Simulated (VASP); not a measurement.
All values below come from PBE GGA with spin-orbit coupling, VASP's PBE PAW potentials (set 64) (plane waves; VASP).

The input files of a VASP run:

### KPOINTS
```
kpoints
0
Gamma
10 10 2
0 0 0
```

### INCAR
```
! general
SYSTEM        = MoS2
PREC          = Accurate
ENCUT         = 300
LREAL         = .False.
LASPH         = .True.

! electronic loop
EDIFF         = 1E-6
NELM          = 100
ALGO          = Normal
LMAXMIX       = 4

! smearing
ISMEAR        = 0
SIGMA         = 0.01

! functional
GGA           = PE
GGA_COMPAT    = .False.

! spin
MAGMOM        = 18*0.0
LSORBIT       = .True.
LNONCOLLINEAR = .True.

! ions
ISIF          = 2

! output
LWAVE         = .False.
LCHARG        = .False.
LORBIT        = 11
```

POSCAR:
```
MoS2
26.4279440
  0.1208580963   0.0000000000   0.0000000000
 -0.0604290292   0.1046661443   0.0000000000
  0.0000000000   0.0000000000   0.5000000000
Mo S
2 4
Direct
  0.0000000000   0.0000000000   0.2500000000
  0.0000000000   0.0000000000   0.7500000000
  0.3333330000   0.6666670000   0.3677400000
  0.6666670000   0.3333330000   0.6322600000
  0.6666670000   0.3333330000   0.8677400000
  0.3333330000   0.6666670000   0.1322600000
```

POTCAR, in this order: Mo_sv S (PBE.64 set). Program: vasp_ncl.

What VASP printed:

OUTCAR:
```
 ion  position               nearest neighbor table
   1  0.000  0.000  0.250-   3 2.41   6 2.41   3 2.41   6 2.41   3 2.41   6 2.41
   2  0.000  0.000  0.750-   4 2.41   5 2.41   4 2.41   5 2.41   4 2.41   5 2.41
   3  0.333  0.667  0.368-   1 2.41   1 2.41   1 2.41
   4  0.667  0.333  0.632-   2 2.41   2 2.41   2 2.41
   5  0.667  0.333  0.868-   2 2.41   2 2.41   2 2.41
   6  0.333  0.667  0.132-   1 2.41   1 2.41   1 2.41
  LATTYP: Found a hexagonal cell.
 ALAT       =     3.1940310000
 C/A-ratio  =     4.1370832030
 Subroutine PRICEL returns:
 Original cell was already a primitive cell.
 Subroutine GETGRP returns: Found 24 space group operations
The static configuration has the point symmetry D_3d.
 The point group associated with its full space group is D_6h.
The dynamic configuration has the point symmetry D_3d.
The overall configuration has the point symmetry D_3d.
 Subroutine INISYM returns: Found 24 space group operations
 Subroutine IBZKPT returns following result:
 Found     28 irreducible k-points:

 Following reciprocal coordinates:
            Coordinates               Weight
  0.000000  0.000000  0.000000      1.000000
  0.100000  0.000000  0.000000      6.000000
  0.200000  0.000000  0.000000      6.000000
  0.300000  0.000000  0.000000      6.000000
  0.400000 -0.000000  0.000000      6.000000
  0.500000  0.000000  0.000000      3.000000
  0.100000  0.100000  0.000000      6.000000
  0.200000  0.100000  0.000000     12.000000
  0.300000  0.100000  0.000000     12.000000
  0.400000  0.100000  0.000000     12.000000
  0.200000  0.200000  0.000000      6.000000
  0.300000  0.200000  0.000000     12.000000
  0.400000  0.200000  0.000000      6.000000
  0.300000  0.300000  0.000000      6.000000
  0.000000  0.000000  0.500000      1.000000
  0.100000  0.000000  0.500000      6.000000
  0.200000  0.000000  0.500000      6.000000
...
```

File OSZICAR:
```
       N       E                     dE             d eps       ncg     rms          rms(c)
DAV:   1     0.339428829358E+03    0.33943E+03   -0.22547E+04  4240   0.103E+03
DAV:   2    -0.242822049301E+02   -0.36371E+03   -0.35296E+03  4310   0.321E+02
DAV:   3    -0.462360378113E+02   -0.21954E+02   -0.21760E+02  4340   0.696E+01
DAV:   4    -0.468827263637E+02   -0.64669E+00   -0.64422E+00  4432   0.116E+01
DAV:   5    -0.469015952446E+02   -0.18869E-01   -0.18853E-01  4464   0.184E+00    0.328E+01
DAV:   6    -0.446546785307E+02    0.22469E+01   -0.24066E+01  3946   0.256E+01    0.134E+01
DAV:   7    -0.441622193192E+02    0.49246E+00   -0.95573E+00  3946   0.161E+01    0.786E+00
DAV:   8    -0.438558402159E+02    0.30638E+00   -0.13894E+00  4396   0.648E+00    0.271E+00
DAV:   9    -0.438674984110E+02   -0.11658E-01   -0.18444E-01  4618   0.191E+00    0.121E+00
DAV:  10    -0.438591977724E+02    0.83006E-02   -0.50434E-02  4430   0.125E+00    0.380E-01
DAV:  11    -0.438597429838E+02   -0.54521E-03   -0.27383E-03  4388   0.264E-01    0.228E-01
DAV:  12    -0.438596046264E+02    0.13836E-03   -0.84309E-04  4468   0.160E-01    0.587E-02
DAV:  13    -0.438595958079E+02    0.88185E-05   -0.89412E-05  4438   0.506E-02    0.240E-02
DAV:  14    -0.438596133308E+02   -0.17523E-04   -0.32978E-05  4002   0.288E-02    0.741E-03
DAV:  15    -0.438596153334E+02   -0.20026E-05   -0.21605E-06  3592   0.746E-03    0.582E-03
DAV:  16    -0.438596157797E+02   -0.44633E-06   -0.47761E-07  2730   0.344E-03
   1 F= -.43859616E+02 E0= -.43859616E+02  d E =-.846595-162  mag=     0.0000    -0.0000     0.0000
```

File OUTCAR:
```
------------------------ aborting loop because EDIFF is reached ----------------------------------------
  FORCE on cell =-STRESS in cart. coord.  units (eV):
  Direction    XX          YY          ZZ          XY          YZ          ZX
  --------------------------------------------------------------------------------------
  Total       -0.5217099     -0.5217095      0.4883423     -0.0000001      0.0000000     -0.0000000
  in kB       -7.1597442     -7.1597391      6.7018214     -0.0000013      0.0000000     -0.0000000
  external PRESSURE =      -2.5392206 kB  Pullay stress =       0.0000000 kB
  volume of cell :      116.75
      direct lattice vectors                 reciprocal lattice vectors
     3.194031000  0.000000000  0.000000000     0.313083999  0.180759139  0.000000000
    -1.597015000  2.766111000  0.000000000     0.000000000  0.361518392  0.000000000
     0.000000000  0.000000000 13.213972000     0.000000000  0.000000000  0.075677472
 POSITION                                       TOTAL-FORCE (eV/Angst)
 -----------------------------------------------------------------------------------
      0.00000      0.00000      3.30349        -0.000000      0.000000      0.000000
      0.00000      0.00000      9.91048         0.000000     -0.000000      0.000000
     -0.00000      1.84407      4.85931        -0.000000     -0.000000      0.032096
      1.59702      0.92204      8.35467        -0.000000      0.000000     -0.032096
      1.59702      0.92204     11.46629        -0.000000      0.000000      0.032096
     -0.00000      1.84407      1.74768         0.000000     -0.000000     -0.032096
 -----------------------------------------------------------------------------------
    total drift:                                0.000000      0.000000      0.000000
  FREE ENERGIE OF THE ION-ELECTRON SYSTEM (eV)
  ---------------------------------------------------
  free  energy   TOTEN  =       -43.8596157797 eV

  energy  without entropy=      -43.8596157797  energy(sigma->0) =      -43.85961578

 total charge

# of ion       s       p       d       tot
------------------------------------------
    1        2.289   6.215   3.916  12.420
    2        2.289   6.215   3.916  12.420
    3        1.363   2.342   0.000   3.705
    4        1.363   2.342   0.000   3.705
    5        1.363   2.342   0.000   3.705
    6        1.363   2.342   0.000   3.705
--------------------------------------------------
tot         10.032  21.798   7.832  39.662

 magnetization (x)

# of ion       s       p       d       tot
------------------------------------------
    1        0.000  -0.000   0.000   0.000
    2       -0.000   0.000  -0.000  -0.000
    3        0.000   0.000   0.000   0.000
    4        0.000   0.000   0.000   0.000
    5        0.000   0.000   0.000   0.000
    6        0.000   0.000   0.000   0.000
--------------------------------------------------
tot          0.000   0.000  -0.000   0.000

 magnetization (y)

# of ion       s       p       d       tot
------------------------------------------
    1       -0.000  -0.000   0.000   0.000
    2        0.000   0.000   0.000   0.000
    3        0.000   0.000   0.000   0.000
    4        0.000   0.000   0.000   0.000
    5        0.000   0.000   0.000   0.000
    6       -0.000   0.000   0.000  -0.000
--------------------------------------------------
tot         -0.000   0.000   0.000   0.000

 magnetization (z)

# of ion       s       p       d       tot
------------------------------------------
    1        0.000   0.000   0.000   0.000
    2        0.000   0.000   0.000   0.000
    3        0.000   0.000   0.000   0.000
    4        0.000   0.000   0.000   0.000
    5        0.000   0.000   0.000   0.000
    6        0.000   0.000   0.000   0.000
--------------------------------------------------
tot          0.000   0.000   0.000   0.000

 Ion:    1  E_soc:     -0.1915618

 Ion:    2  E_soc:     -0.1915618

 Ion:    3  E_soc:     -0.0022393

 Ion:    4  E_soc:     -0.0022393

 Ion:    5  E_soc:     -0.0022393

 Ion:    6  E_soc:     -0.0022393
```
(Selected blocks of OUTCAR.)

At this cut-off the stress carries a Pulay error, which pulls relaxed volumes low.

The structure comes from a computed database's MoS2 entry; how it stands against other phases isn't given here. The cell was not relaxed at this level. The run is one of a series of settings (GGA_COMPAT = .FALSE., LNONCOLLINEAR = .TRUE., LSORBIT = .TRUE., MAGMOM = 0.0 0.0 0.0 0.0 0.0 0.0 0.0 0.0 0.0 0.0 0.0 0.0 0.0 0.0 0.0 0.0 0.0 0.0, program vasp_ncl against the base run), some of them coarse on purpose.
